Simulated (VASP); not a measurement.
The system is CsClO2.

```
CELL_PARAMETERS angstrom
3.38418 -3.42215 0.00000
3.38418 3.42215 0.00000
0.00000 0.00000 8.57359
ATOMIC_POSITIONS crystal
Cs 0.50000 0.50000 0.00000
Cs 0.50000 0.50000 0.50000
Cl 0.02418 0.97582 0.75000
Cl 0.97582 0.02418 0.25000
O 0.34876 0.03499 0.75000
O 0.96501 0.65124 0.75000
O 0.03499 0.34876 0.25000
O 0.65124 0.96501 0.25000
```

The cell comes from a database or a generator and needn't be the stable form of this composition.

Program: VASP 6.6.1. Alike in all runs: no spin polarisation; cell as given; k mesh 6 × 6 × 3; cutoff (eV) 520.

Problem. Order these runs on this cell by their band gap on the k mesh, lowest first.
A. level RPBE+D3; potentials or basis VASP PAW PBE potentials, release 64 (Cs_sv, Cl, O); smearing gaussian 0.1 eV
B. level revTPSS+D3; potentials or basis VASP PAW PBE potentials, release 64 (Cs_sv, Cl, O); smearing gaussian 0.01 eV
C. level PBEsol; potentials or basis VASP PAW PBE potentials, release 54 (Cs_sv, Cl, O); smearing gaussian 0.1 eV

Solution. C (2.29 eV), A (2.51 eV), B (2.70 eV).

Caveats: spin-orbit coupling is left out, which moves the levels of the heavy elements; an odd mesh through Γ misses points on the zone boundary, where band edges often lie.

Cost: 3 timed runs behind this (inputs of 8 atoms) took 99 s to 7.3 min of wall time each, on one MPI rank of Intel Xeon Platinum 8488C (Sapphire Rapids). Among them: PBEsol single point, 1.7 min. Launch command: `mpirun -np 1 vasp_std > vasp.out`. The hosts were shared with other jobs, which can slow a run.
